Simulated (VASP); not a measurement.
All values below come from PBEsol GGA, VASP's PBE PAW potentials (set 64) (plane waves; VASP 6.6.1).

A VASP calculation is set up with these files.

File KPOINTS:
```
Automatic mesh
0
G
12 12 12
0 0 0
```

**INCAR**
```
EDIFF  =  1E-6
LREAL  =  F   # projection in real space or not
SIGMA  =  0.1   # width (eV)
EDIFFG  =  -0.01   # ionic stop
ISIF  =  3
SYSTEM  =  Ta
ISMEAR  =  1   # Methfessel-Paxton
ENCUT  =  400   # plane-wave cut-off (eV)
NSW  =  60
IBRION  =  2   # conjugate gradients
LASPH  =  T   # aspherical one-centre terms
LCHARG  =  F
ALGO  =  Normal
PREC  =  Accurate
LMAXMIX  =  6
NELM  =  100
GGA  =  PS   # PBEsol
LWAVE  =  F
```

POSCAR:
```
Ta
1.0
  2.7085440752   0.0000000000   0.0000000000
  0.0000000000   2.7085440752   0.0000000000
  0.0000000000   0.0000000000   2.7085440752
Ta
1
Cartesian
  0.0000000000   0.0000000000   0.0000000000
```

POTCAR, in this order: Ta_pv (PBE.64 set). Program: vasp_std.

What VASP printed:

OSZICAR:
```
       N       E                     dE             d eps       ncg     rms          rms(c)
DAV:   1     0.385217895742E+02    0.38522E+02   -0.58463E+03  1512   0.940E+02
DAV:   2    -0.110572469191E+02   -0.49579E+02   -0.48548E+02  1853   0.219E+02
DAV:   3    -0.117856407583E+02   -0.72839E+00   -0.68549E+00  1761   0.255E+01
DAV:   4    -0.117917693926E+02   -0.61286E-02   -0.61273E-02  1709   0.189E+00
DAV:   5    -0.117918285219E+02   -0.59129E-04   -0.59128E-04  1778   0.155E-01    0.126E+01
DAV:   6    -0.115001001432E+02    0.29173E+00   -0.38694E-01  1561   0.662E+00    0.625E+00
DAV:   7    -0.114195712931E+02    0.80529E-01   -0.27431E-01  1592   0.536E+00    0.541E-01
DAV:   8    -0.114174499216E+02    0.21214E-02   -0.62912E-03  1585   0.912E-01    0.753E-02
DAV:   9    -0.114173831617E+02    0.66760E-04   -0.21712E-04  1614   0.179E-01    0.331E-02
DAV:  10    -0.114173812582E+02    0.19036E-05   -0.50683E-06  1861   0.298E-02    0.687E-03
DAV:  11    -0.114173814793E+02   -0.22115E-06   -0.52208E-07   784   0.983E-03
   1 F= -.11417381E+02 E0= -.11417671E+02  d E =-.114174E+02
```

OUTCAR:
```
------------------------ aborting loop because EDIFF is reached ----------------------------------------
  FORCE on cell =-STRESS in cart. coord.  units (eV):
  Direction    XX          YY          ZZ          XY          YZ          ZX
  --------------------------------------------------------------------------------------
  Total       -0.0052686     -0.0052686     -0.0052686     -0.0000000     -0.0000000     -0.0000000
  in kB       -0.4248129     -0.4248129     -0.4248129     -0.0000000     -0.0000000     -0.0000000
  external PRESSURE =      -0.4248129 kB  Pullay stress =       0.0000000 kB
  volume of cell :       19.87
      direct lattice vectors                 reciprocal lattice vectors
     2.708544075  0.000000000  0.000000000     0.369202041  0.000000000  0.000000000
     0.000000000  2.708544075  0.000000000     0.000000000  0.369202041  0.000000000
     0.000000000  0.000000000  2.708544075     0.000000000  0.000000000  0.369202041
 POSITION                                       TOTAL-FORCE (eV/Angst)
 -----------------------------------------------------------------------------------
      0.00000      0.00000      0.00000         0.000000      0.000000      0.000000
 -----------------------------------------------------------------------------------
    total drift:                                0.000000      0.000000     -0.000000
  FREE ENERGIE OF THE ION-ELECTRON SYSTEM (eV)
  ---------------------------------------------------
  free  energy   TOTEN  =       -11.4173814793 eV

  energy  without entropy=      -11.4182498511  energy(sigma->0) =      -11.41767094

 reached required accuracy - stopping structural energy minimisation
```
(Selected blocks of OUTCAR.)

OUTCAR:
```
 val. band max:        4.4463661784   @ k =   0.5000   0.1667   0.1667

 cond. band min:       4.5284832341   @ k =   0.5000   0.4167   0.1667


 Fermi energy:         4.4734871835

 k-point     1 :       0.0000    0.0000    0.0000
  band No.  band energies     occupation
      1     -28.6804      2.00000
      2     -28.6804      2.00000
      3     -28.6804      2.00000
      4      -2.8275      2.00000
      5       1.8575      2.00000
      6       1.8575      2.00000
      7      10.9654      0.00000
      8      10.9654      0.00000
      9      10.9654      0.00000

 k-point     2 :       0.0833    0.0000    0.0000
  band No.  band energies     occupation
      1     -28.7768      2.00000
      2     -28.6723      2.00000
      3     -28.6723      2.00000
      4      -2.6097      2.00000
      5       1.9170      2.00000
      6       2.0850      2.00000
      7      10.5610      0.00000
      8      10.5610      0.00000
      9      10.9929      0.00000

 k-point     3 :       0.1667    0.0000    0.0000
  band No.  band energies     occupation
      1     -29.0336      2.00000
      2     -28.6503      2.00000
      3     -28.6503      2.00000
      4      -2.0198      2.00000
      5       2.0845      2.00000
      6       2.7343      2.00000
      7       9.6330      0.00000
      8       9.6330      0.00000
      9      11.0688      0.00000

 k-point     4 :       0.2500    0.0000    0.0000
  band No.  band energies     occupation
      1     -29.3704      2.00000
      2     -28.6201      2.00000
      3     -28.6201      2.00000
      4      -1.2061      2.00000
      5       2.3260      2.00000
      6       3.6409      2.00000
      7       8.6162      0.00000
      8       8.6162      0.00000
      9      11.1746      0.00000

 k-point     5 :       0.3333    0.0000    0.0000
  band No.  band energies     occupation
      1     -29.6927      2.00000
      2     -28.5897      2.00000
      3     -28.5897      2.00000
...
```

Unless said otherwise, spin-orbit coupling is left out, though it shifts the bands of the heavy elements here.

The structure was generated: Ta was put into the simple-cubic type (Pm-3m), which need not be its known phase. It was relaxed first. The start is the result of an earlier pass.
